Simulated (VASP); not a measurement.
OSZICAR of a VASP run on GaGe₄₃H₁₆:

**OSZICAR**
```
       N       E                     dE             d eps       ncg     rms          rms(c)
DAV:   1    -0.244600065508E+03   -0.24460E+03   -0.69593E-03  3881   0.361E-01    0.669E-02
DAV:   2    -0.244601073775E+03   -0.10083E-02   -0.31960E-02  4456   0.756E-01    0.102E-01
DAV:   3    -0.244598278457E+03    0.27953E-02   -0.92489E-03  4216   0.410E-01    0.844E-03
DAV:   4    -0.244598285568E+03   -0.71114E-05   -0.12335E-04  3200   0.202E-02    0.573E-03
DAV:   5    -0.244598285639E+03   -0.70670E-07   -0.15204E-05  3112   0.756E-03    0.363E-03
DAV:   6    -0.244598285748E+03   -0.10931E-06   -0.42236E-07  2080   0.144E-03
   1 F= -.24459829E+03 E0= -.24459433E+03  d E =-.790300E-02  mag=     1.0000
```

Q: Which electronic solver shows in the log?

A: It is blocked Davidson (ALGO = Normal, or the opening steps of other solvers). The INCAR had ALGO = Normal.

Q: How was spin treated?

A: Collinear spin (ISPIN = 2): the summary line carries one mag value, 1.00 μB in the cell.

Q: Can the final energy be trusted as converged?

A: The run converged. It stopped with EDIFF = 1E-6, NELM = 100 (PBE GGA, plane waves, VASP's PBE PAW potentials (set 64)). This is a single-point run at fixed atoms, not a relaxation: forces of up to 0.06 eV/Å remain, so the energy is converged for this geometry only.

The cell is a thin slab with vacuum, built from Ge (diamond). The total moment is imposed (NUPDOWN), so this need not be the lowest spin state.
